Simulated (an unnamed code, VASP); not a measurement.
# Cross-check of CrRu35 between VASP and the unnamed code

Aim: how closely do two programs agree when they are given the same cell, functional and k mesh? The cell is taken from a series of runs on this material, whose earlier steps may have relaxed or scaled it; both programs get it as it stands.

Method: plane waves, with VASP 6.6.1 beside it; single point at PBEsol, in the unnamed code.

### Step 1. Set-up

The cell holds 36 atoms: 1 Cr and 35 Ru. Its edges and angles: a = 8.058 Å, b = 8.058 Å, c = 8.466 Å, α = 90.0°, β = 90.0°, γ = 120.0°. It derives from Ru. Nearest the centre at fractional (0.000, 0.000, 0.000): Cr1 at 0.00 Å, Ru19 at 2.60 Å, Ru36 at 2.60 Å, Ru35 at 2.60 Å, Ru20 at 2.60 Å, Ru23 at 2.60 Å, Ru24 at 2.60 Å, Ru17 at 2.67 Å.

### Step 2. VASP: single point, PBEsol

With cell and atoms fixed, the geometry can't cause a difference; cores, projectors, grids and the points listed under the comparison can.

Lines of VASP's logs that name or quote its potential files are left out.

Input file INCAR:

```
SYSTEM = CrRu35
PREC = Accurate
ENCUT = 400
EDIFF = 1E-06
NELM = 100
ISMEAR = 1
SIGMA = 0.2
LREAL = Auto
ALGO = Fast
GGA = PS
NBANDS = 296
ISPIN = 2
MAGMOM = 0 -0 0 0 0 -0 -0 -0 0 0 -0 -0 0 -0 0 0 0 0 -0 -0 0 0 0 0 -0 -0 0 0 0 0 -0 -0 -0 -0 -0 0
LASPH = .TRUE.
LMAXMIX = 4
LORBIT = 11
LWAVE = .FALSE.
LCHARG = .FALSE.
NCORE = 8
ISIF = 2
```

Input file POSCAR:

```
CrRu35
1.0
    8.0578742900      0.0000000000      0.0000000000
   -4.0289371400      6.9783238300      0.0000000000
    0.0000000000      0.0000000000      8.4663850400
Cr Ru
1 35
Direct
    0.0000001300      0.9999995300      0.0000002200
    0.0000000600      0.9999997900      0.4999998800
    0.9994431500      0.3315823200      0.0000000100
    0.9994834500      0.3331751800      0.4999999100
    0.9994433800      0.6678611200      0.0000001400
    0.9994832700      0.6663084500      0.4999999100
    0.3321388800      0.0005566100      0.0000000300
    0.3336915100      0.0005165500      0.4999999200
    0.3321389200      0.3315820200      0.0000000400
    0.3336917500      0.3331750500      0.4999999900
    0.3333332600      0.6666668300      0.0000000500
    0.3333333000      0.6666668200      0.4999999300
    0.6684177200      0.0005567900      0.0000001200
    0.6668247900      0.0005164700      0.4999998300
    0.6666665300      0.3333334500      0.0000000700
    0.6666666000      0.3333335600      0.4999999400
    0.6684180300      0.6678611800      0.0000001400
    0.6668250900      0.6663083000      0.4999998500
    0.1099999100      0.2199997800      0.2484939900
    0.1099999600      0.2199998900      0.7515058500
    0.1113460400      0.5556733700      0.2497367600
    0.1113460000      0.5556733500      0.7502632400
    0.1100001800      0.8899998200      0.2484939300
    0.1100001600      0.8899997700      0.7515060700
    0.4441085400      0.2220539800      0.2498157700
    0.4441085300      0.2220540600      0.7501842000
    0.4443270900      0.5556730700      0.2497367500
    0.4443271000      0.5556731000      0.7502633100
    0.4443268600      0.8886541300      0.2497366600
    0.4443268800      0.8886541300      0.7502633800
    0.7779454700      0.2220542400      0.2498158100
    0.7779455000      0.2220542000      0.7501842500
    0.7779458600      0.5558914700      0.2498158000
    0.7779459600      0.5558915500      0.7501842400
    0.7800000700      0.8900000800      0.2484939700
    0.7800000600      0.8900000400      0.7515060400
```

Input file KPOINTS:

```
Automatic mesh
0
Gamma
5 5 4
0 0 0
```

The projector-augmented-wave data sets are Cr_pv and Ru_pv (PBE family, release 64).

Started as:

```console
mpirun -np 8 vasp_std
```

Numbers of over 12 decimals in the logs are rounded to 6 here.

Output:

```text
[banner, memory and clock lines left out]
running    8 mpi-ranks, on    1 nodes
[...]
|                                                                             |
|           W    W    AA    RRRRR   N    N  II  N    N   GGGG   !!!           |
|           W    W   A  A   R    R  NN   N  II  NN   N  G    G  !!!           |
|           W    W  A    A  R    R  N N  N  II  N N  N  G       !!!           |
|           W WW W  AAAAAA  RRRRR   N  N N  II  N  N N  G  GGG   !            |
|           WW  WW  A    A  R   R   N   NN  II  N   NN  G    G                |
|           W    W  A    A  R    R  N    N  II  N    N   GGGG   !!!           |
|                                                                             |
|     For optimal performance we recommend to set                             |
|       NCORE = 2 up to number-of-cores-per-socket                            |
|     NCORE specifies how many cores store one orbital (NPAR=cpu/NCORE).      |
|     This setting can greatly improve the performance of VASP for DFT.       |
[...]
|                                                                             |
|     You enforced a specific xc type in the INCAR file but a different       |
|     [... a line on the potential file left out ...]
|     I HOPE YOU KNOW WHAT YOU ARE DOING!                                     |
|                                                                             |

 LDA part: xc-table for (Slater+PW92), standard interpolation
 POSCAR, INCAR and KPOINTS ok, starting setup
[...]
entering main loop
       N       E                     dE             d eps       ncg     rms          rms(c)
DAV:   1     0.614307454830E+04    0.61431E+04   -0.25572E+05 18256   0.158E+03
DAV:   2    -0.596965528386E+02   -0.62028E+04   -0.60178E+04 18160   0.552E+02
DAV:   3    -0.378426008401E+03   -0.31873E+03   -0.29632E+03 21912   0.118E+02
DAV:   4    -0.395346715609E+03   -0.16921E+02   -0.16269E+02 22008   0.214E+01
[...]
RMM:  23    -0.366296015553E+03    0.29322E-04   -0.84085E-05 21061   0.132E-02    0.187E-02
RMM:  24    -0.366296017517E+03   -0.19640E-05   -0.33798E-05 21921   0.697E-03    0.135E-02
RMM:  25    -0.366296017312E+03    0.20590E-06   -0.52088E-06 16766   0.314E-03
   1 F= -.36629602E+03 E0= -.36629344E+03  d E =-.774146E-02  mag=     0.0006
```

Hardware: 8 MPI ranks of AMD EPYC 7R43 (Zen 3), shared host.

Parts of OUTCAR (step 2):

```text
  Total       -0.5316306     -0.5316306      3.3121416     -0.0000000      0.0000000      0.0000000
  in kB       -1.7891674     -1.7891674     11.1467908     -0.0000000      0.0000000      0.0000000
  external PRESSURE =       2.5228187 kB  Pullay stress =       0.0000000 kB

 POSITION                                       TOTAL-FORCE (eV/Angst)
 -----------------------------------------------------------------------------------
     -4.02893      6.97832      0.00000         0.000000     -0.000000      0.000000
     -4.02894      6.97832      4.23319         0.000000     -0.000000      0.000000
      6.71746      2.31389      0.00000         0.003259     -0.027998      0.000000
      6.71137      2.32500      4.23319         0.015126     -0.005659      0.000000
      5.36262      4.66055      0.00000        -0.022617      0.016822      0.000000
      5.36920      4.64972      4.23319         0.002662      0.015929      0.000000
      2.67409      0.00388      0.00000        -0.025877      0.011176      0.000000
      2.68676      0.00360      4.23319        -0.012464     -0.010270      0.000000
      1.34041      2.31389      0.00000        -0.003259     -0.027998      0.000000
      1.34650      2.32500      4.23319        -0.015126     -0.005659      0.000000
     -0.00000      4.65222      0.00000         0.000000     -0.000000      0.000000
     -0.00000      4.65222      4.23319         0.000000     -0.000000      0.000000
      5.38378      0.00389      0.00000         0.025877      0.011176      0.000000
      5.37111      0.00360      4.23319         0.012464     -0.010270      0.000000
[...]
-----------------------------------------------------------------------------------
    total drift:                                0.001249     -0.001435      0.000681

  FREE ENERGIE OF THE ION-ELECTRON SYSTEM (eV)
  ---------------------------------------------------
  free  energy   TOTEN  =      -366.2960173115 eV

  energy  without entropy=     -366.2882758496  energy(sigma->0) =     -366.29343682

 magnetization (x)
# of ion       s       p       d       tot
------------------------------------------
    1        0.000   0.000   0.001   0.001
    2        0.000   0.000   0.000   0.000
    3       -0.000   0.000  -0.000  -0.000
    4        0.000   0.000  -0.000  -0.000
    5       -0.000   0.000  -0.000  -0.000
    6        0.000   0.000  -0.000  -0.000
    7       -0.000   0.000  -0.000  -0.000
    8        0.000   0.000  -0.000  -0.000
    9       -0.000   0.000  -0.000  -0.000
   10        0.000   0.000  -0.000  -0.000
   11       -0.000   0.000  -0.000  -0.000
   12       -0.000   0.000   0.000   0.000
   13       -0.000   0.000  -0.000  -0.000
[...]
--------------------------------------------------
tot         -0.000   0.000   0.000   0.001

[... 1 further part left out ...]
```

This run allows spin, but its moments start at zero, where symmetry between the spins tends to hold them, although Cr can carry a moment. The PAW data sets were made with PBE, which is usual practice but a small mismatch for other functionals.

### Step 3. The unnamed code: single point, PBEsol

The unnamed code runs on its default PAW (the set named soft_2) files.

The same cell, functional, mesh and smearing now go to the unnamed code, which takes its cutoff from its data sets.

Input file input.yaml:

```yaml
crystal:
  lattice:
    - [8.05787429, 0.0, 0.0]
    - [-4.02893714, 6.97832383, 0.0]
    - [0.0, 0.0, 8.46638504]
  atoms:
    - { symbol: Cr, position: [1.3e-07, 0.99999953, 2.2e-07], spin: 0.6 }
    - { symbol: Ru, position: [6.0e-08, 0.99999979, 0.49999988] }
    - { symbol: Ru, position: [0.99944315, 0.33158232, 1.0e-08] }
    - { symbol: Ru, position: [0.99948345, 0.33317518, 0.49999991] }
    - { symbol: Ru, position: [0.99944338, 0.66786112, 1.4e-07] }
    - { symbol: Ru, position: [0.99948327, 0.66630845, 0.49999991] }
    - { symbol: Ru, position: [0.33213888, 0.00055661, 3.0e-08] }
    - { symbol: Ru, position: [0.33369151, 0.00051655, 0.49999992] }
    - { symbol: Ru, position: [0.33213892, 0.33158202, 4.0e-08] }
    - { symbol: Ru, position: [0.33369175, 0.33317505, 0.49999999] }
    - { symbol: Ru, position: [0.33333326, 0.66666683, 5.0e-08] }
    - { symbol: Ru, position: [0.3333333, 0.66666682, 0.49999993] }
    - { symbol: Ru, position: [0.66841772, 0.00055679, 1.2e-07] }
    - { symbol: Ru, position: [0.66682479, 0.00051647, 0.49999983] }
    - { symbol: Ru, position: [0.66666653, 0.33333345, 7.0e-08] }
    - { symbol: Ru, position: [0.6666666, 0.33333356, 0.49999994] }
    - { symbol: Ru, position: [0.66841803, 0.66786118, 1.4e-07] }
    - { symbol: Ru, position: [0.66682509, 0.6663083, 0.49999985] }
    - { symbol: Ru, position: [0.10999991, 0.21999978, 0.24849399] }
    - { symbol: Ru, position: [0.10999996, 0.21999989, 0.75150585] }
    - { symbol: Ru, position: [0.11134604, 0.55567337, 0.24973676] }
    - { symbol: Ru, position: [0.111346, 0.55567335, 0.75026324] }
    - { symbol: Ru, position: [0.11000018, 0.88999982, 0.24849393], spin: 0.6 }
    - { symbol: Ru, position: [0.11000016, 0.88999977, 0.75150607], spin: 0.6 }
    - { symbol: Ru, position: [0.44410854, 0.22205398, 0.24981577] }
    - { symbol: Ru, position: [0.44410853, 0.22205406, 0.7501842] }
    - { symbol: Ru, position: [0.44432709, 0.55567307, 0.24973675] }
    - { symbol: Ru, position: [0.4443271, 0.5556731, 0.75026331] }
    - { symbol: Ru, position: [0.44432686, 0.88865413, 0.24973666] }
    - { symbol: Ru, position: [0.44432688, 0.88865413, 0.75026338] }
    - { symbol: Ru, position: [0.77794547, 0.22205424, 0.24981581] }
    - { symbol: Ru, position: [0.7779455, 0.2220542, 0.75018425] }
    - { symbol: Ru, position: [0.77794586, 0.55589147, 0.2498158] }
    - { symbol: Ru, position: [0.77794596, 0.55589155, 0.75018424] }
    - { symbol: Ru, position: [0.78000007, 0.89000008, 0.24849397] }
    - { symbol: Ru, position: [0.78000006, 0.89000004, 0.75150604], spin: 0.6 }
hamiltonian:
  xc: pbesol
  pseudopotentials: { kind: paw }
magnetization:
  spin_polarized: true
kpoints:
  mp_grid: { grid: [5, 5, 4] }
scf:
  occupations: { method: methfessel_paxton, width: 0.2 }
  n_extra_bands: 16
output:
  forces: true
  eigenvalues: true
  write_density: true
  write_potential: true
  elf: true
  volumetric_format: npy
```

Started as:

```console
dft run input.yaml --threads 8 --pin off --max-ram 18432MiB --backend cpu --events-out ev --progress --plain --runs-dir out
```

Output:

```text
Warning: the band count 303 (scf.n_extra_bands) hosts the net moment |M| = 2.4000 μB (N_el = 574) but caps the reachable moment at 2·n_bands − N_el = 32.0000 μB, below the 346 bands that the automatic rule leaves for it — a moment growing past the seed, or the majority channel's smearing tail, pins there with fewer empty majority states than that count leaves; raise or omit scf.n_extra_bands unless the cap is intended
scf.n_extra_bands = 16 over 287 filled bands (N_el = 574.0): the run solves 303 bands
Engine: dft, aarch64-unknown-linux-gnu
Pseudopotentials: kind: paw
Pseudopotential: Cr, paw, valence charge 14, recommended cutoff 420 eV (normal), Cr.paw
Pseudopotential: Ru, paw, valence charge 16, recommended cutoff 420 eV (normal), Ru.paw
Functional definition: PBEsol
  exchange = pbesol_x
  correlation = pbesol_c
Crystal: 36 atoms, lattice volume = 476.069 Å³
Basis set: ecut = 420 eV, 9395 PW (Γ), exchange–correlation on 108×108×120 points (8 copies of the dense FFT grid, shifted against one another)
Bands: 303, of which v1, the nominal top of the filled ones, is band 287 counted from 1 (286 counted from 0)
Symmetry: 1 space group operations
Space group: P1 (ITA 1), of the structure as read, at distance tolerance 7.8e-5 Å
Magnetic group: BNS 1.1 (UNI 1), of the structure as read, at distance tolerance 7.8e-5 Å
k-points: 51 of 100 (time reversal used)
Non-local potential: Cr, projectors of the file, l = 0: 3, l = 1: 2, l = 2: 3, l = 3: 1
Non-local potential: Ru, projectors of the file, l = 0: 3, l = 1: 2, l = 2: 2, l = 3: 1
PAW form: soft (Blöchl's): semilocal exchange-correlation on the pseudo side does not see the compensation charge
PAW frozen core: Cr, regenerated for the run's functional, and the local potential with it (the file was generated under x = pbe(κ = 0.804, μ = 0.219515), c = pbe(β = 0.066725))
PAW frozen core: Ru, regenerated for the run's functional, and the local potential with it (the file was generated under x = pbe(κ = 0.804, μ = 0.219515), c = pbe(β = 0.066725))
PAW one-centre angular grid: Cr, 590 points (default); XC on 64 Gauss nodes
PAW one-centre angular grid: Ru, 590 points (default); XC on 64 Gauss nodes
Initial density: superposition of atomic densities (chi_scale 0.1, normalization cell, long waves kept (reshape's long-wave potential 0.10 eV rms))
Starting moments: Σ|m| = 2.4 μB on 4 of 36 sites
Initial wavefunctions: pseudopotential atomic-orbital guess
Functional: x = pbesol(κ = 0.804, μ = 0.123457), c = pbesol(β = 0.046)
SCF iter   1: F=—  HF=-206959.810559 eV  |F-HF|=—  |Δ(HF+E_count)|=         —  Δρ=7.17e-2 (↑7.17e-2 ↓7.08e-2)  dr2=1.32e2  dr2_m=4.28e-1  M=0.188 μB ∫|m|=0.656 μB  β_m=0.30  ethr=3.10e-3  ⟨swp⟩=5.0  Hψ=101535  notcnv=0
Mixer restart at iter 1: flushing history
preconditioner: auto → Kerker (q_TF=auto, 2.815 Å⁻¹)  [metal: Δε(μ)=0.000 eV  Ē_g=4.409 eV  σ=0.200 eV  W_gap=0.00  n_scr=198 (ndim 8)  ℏωp=28.8 eV  f_vac=0.000  D(μ)=24.66/eV (n_scr^D=212)]
spin=Collinear: Kerker preconditioning applied to the charge; magnetization (m = ρ↑ − ρ↓) channel mixes plain (no charge-response kernel on spin).
SCF iter   2: F=—  HF=-206940.824037 eV  |F-HF|=—  |Δ(HF+E_count)|=    1.90e1  Δρ=4.69e-2 (↑4.69e-2 ↓4.54e-2)  dr2=5.13e1  dr2_m=1.99e-1  M=0.157 μB ∫|m|=0.644 μB  β_m=0.55  ethr=3.10e-3  ⟨swp⟩=2.0  Hψ=55048  notcnv=0  defer=3
SCF iter   3: F=—  HF=-206924.344135 eV  |F-HF|=—  |Δ(HF+E_count)|=    1.65e1  Δρ=2.05e-2 (↑2.05e-2 ↓1.93e-2)  dr2=1.19e1  dr2_m=1.75e-2  M=0.073 μB ∫|m|=0.387 μB  β_m=0.54  ethr=3.10e-3  ⟨swp⟩=3.0  Hψ=98413  notcnv=0
SCF iter   4: F=—  HF=-206927.250155 eV  |F-HF|=—  |Δ(HF+E_count)|=    2.91e0  Δρ=9.52e-3 (↑8.63e-3 ↓9.52e-3)  dr2=1.94e0  dr2_m=9.60e-3  M=0.033 μB ∫|m|=0.312 μB  β_m=0.51  ethr=2.08e-3  ⟨swp⟩=2.4  Hψ=71618  notcnv=0
SCF iter   5: F=—  HF=-206927.075188 eV  |F-HF|=—  |Δ(HF+E_count)|=   1.75e-1  Δρ=4.87e-3 (↑4.87e-3 ↓4.56e-3)  dr2=3.37e-1  dr2_m=3.34e-3  M=0.028 μB ∫|m|=0.246 μB  β_m=0.62  ethr=3.38e-4  ⟨swp⟩=3.2  Hψ=59787  notcnv=0
SCF iter   6: F=—  HF=-206927.191914 eV  |F-HF|=—  |Δ(HF+E_count)|=   1.17e-1  Δρ=1.79e-3 (↑1.73e-3 ↓1.79e-3)  dr2=1.49e-1  dr2_m=7.70e-4  M=0.013 μB ∫|m|=0.139 μB  β_m=0.55  ethr=5.87e-5  ⟨swp⟩=2.0  Hψ=64166  notcnv=0
SCF iter   7: F=—  HF=-206927.183468 eV  |F-HF|=—  |Δ(HF+E_count)|=   8.45e-3  Δρ=1.10e-3 (↑7.80e-4 ↓1.10e-3)  dr2=3.40e-2  dr2_m=3.16e-4  M=0.009 μB ∫|m|=0.101 μB  β_m=0.57  ethr=2.59e-5  ⟨swp⟩=1.9  Hψ=33970  notcnv=0
SCF iter   8: F=—  HF=-206927.185993 eV  |F-HF|=—  |Δ(HF+E_count)|=   2.53e-3  Δρ=3.60e-4 (↑3.60e-4 ↓3.04e-4)  dr2=2.68e-3  dr2_m=1.55e-4  M=0.010 μB ∫|m|=0.078 μB  β_m=0.61  ethr=5.93e-6  ⟨swp⟩=2.0  Hψ=41209  notcnv=0
[...]
k-point 2 ↑: bands = [... 283 lower, 24.0026, 24.0103, 24.0104, 24.0253, 24.0253, 24.1305, 24.1305, 24.2257, ... 12 higher]
  k-point 50 ↓: bands = [... 283 lower, 23.6573, 23.6589, 23.6742, 23.7578, 23.7910, 23.8974, 24.0577, 24.1051, ... 12 higher]
```

Elapsed: 38 min, on 8 threads of Arm Neoverse N1, shared host; peak memory 13 GiB.

Reading the cycles: dr2 is the Hartree energy of the density residual (eV), the measure of convergence; HF is the Harris–Foulkes estimate of the energy, which meets the free energy F at convergence.

### Step 4. Comparison

Known differences besides the PAW data sets themselves: the data sets hold 574 valence electrons in the unnamed code (default PAW (the set named soft_2) files) and 502 in VASP; the cutoff is 420 eV in the unnamed code and 400 eV in VASP (PREC = Accurate, projectors in real space); the unnamed code makes its cores anew for this functional, VASP keeps those of its PBE data sets. Total energies have different zeros and are not compared.

At this near-relaxed geometry the largest component of a force difference is 4 meV/Å.

### Step 5. Outcome

```json
{"r.m.s. force difference (single point, PBEsol)": "1.3 meV/Å"}
```

In words: The r.m.s. force difference is 1.3 meV/Å (single point, PBEsol), within the 12 meV/Å picked in this series as the mark of a large difference. Differences of this kind measure data sets and numerical settings, not the functional's error against experiment.

[Lines on the potential files, build, host, timing and source positions are cut from VASP's logs without a mark.]

[Logs are printed without paths, hosts, clocks, repeated set-up lines and the standing remarks that a program may print on its own settings, such as how far it seeks lower states.]

[Hosts, paths, dates, database ids (printed as entryN), source tags and the programs' standing remarks are cut or masked in the printed files.]
